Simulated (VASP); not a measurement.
The input files of a VASP run:

### POSCAR
```
NbN
2.1602850
  0.0000000000   1.0000000938   1.0000000938
  1.0000000938   0.0000000000   1.0000000938
  1.0000000938   1.0000000938   0.0000000000
Nb N
1 1
direct
  0.0000000000   0.0000000000   0.0000000000
  0.5000000000   0.5000000000   0.5000000000
```

### KPOINTS
```
Automatic mesh
0
Gamma
14 14 14
0 0 0
```

**INCAR**
```
SIGMA = 0.1   # width (eV)
ISIF = 2
ALGO = Normal
METAGGA = R2SCAN
LREAL = .False.
ISMEAR = 1   # Methfessel-Paxton
SYSTEM = NbN
PREC = Accurate
NELM = 100   # most electronic steps
ENCUT = 520   # plane-wave cut-off (eV)
EDIFF = 1E-7   # SCF stop (eV)
LWAVE = .False.
LCHARG = .False.
LMAXMIX = 4
LMIXTAU = .True.
LASPH = .True.   # aspherical one-centre terms
```

POTCAR, in this order: Nb_sv N (PBE.64 set). Program: vasp_std.

**Question.** Translate this r2SCAN calculation to the unnamed code.

**Answer.** One equivalent input (not run):
Unnamed-code input:
```yaml
crystal:
  lattice:
    - [0.0000000, 2.1602852, 2.1602852]
    - [2.1602852, 0.0000000, 2.1602852]
    - [2.1602852, 2.1602852, 0.0000000]
  atoms:
    - { symbol: Nb, position: [0.0000000, 0.0000000, 0.0000000] }
    - { symbol: N, position: [0.5000000, 0.5000000, 0.5000000] }
kpoints:
  mp_grid: { grid: [14, 14, 14] }
hamiltonian:
  xc: r2scan
  pseudopotentials: { kind: paw }
scf:
  occupations: { method: methfessel_paxton, width: 0.1 }
  max_iter: 100
output: { forces: true, stress: true, eigenvalues: true }
```
The two are equivalent in intent, not identical: each code has its own PAW files, so the cut-off isn't converted (ENCUT is set for VASP's; basis.ecutwfc is left out, and the unnamed code then takes the one that its files recommend); the unnamed code stops its SCF on the density residual and VASP on the energy change (EDIFF).

The compound is NbN in the rock salt structure, the cubic δ form, which competes with hexagonal ones. This cell is one point of a volume scan, at 0.94 of the reference volume.
